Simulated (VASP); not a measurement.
Given:

```
CELL_PARAMETERS angstrom
      2.99000     0.00000     0.00000
      0.00000     2.99000     0.00000
      0.00000     0.00000     2.99000
ATOMIC_POSITIONS crystal
  Ti 0.04013 0.01672 0.00000
  Co 0.50000 0.50000 0.50000
```

Method: PBE GGA, VASP's PBE PAW potentials (set 64) (plane waves; VASP 6.6.1). Run with 400 eV cut-off, 9×9×9 Γ-centred mesh, first-order Methfessel-Paxton smearing of 0.10 eV, potentials Ti_sv Co.

The ions are relaxed. Which structure does the run end with?

```
CELL_PARAMETERS angstrom
      2.99000     0.00000     0.00000
      0.00000     2.99000     0.00000
      0.00000     0.00000     2.99000
ATOMIC_POSITIONS crystal
  Ti 0.02032 0.00845 0.00000
  Co 0.51981 0.50827 0.50000
```
Space group Pm-3m (221), at a tolerance of 0.03 Å.

How much energy does the relaxation gain?

The energy (σ→0) changes by -17.5 meV/atom, in 3 ionic steps.

The compound is TiCo in the CsCl type structure. In the starting cell atoms are displaced from their ideal sites. This run relaxes the ions in a fixed cell. Symmetry was kept, so distortions that lower it aren't found. The run is not spin-polarised, so no magnetic state was tried. The electron count is odd and the run is not spin-polarised, which forces a metal.
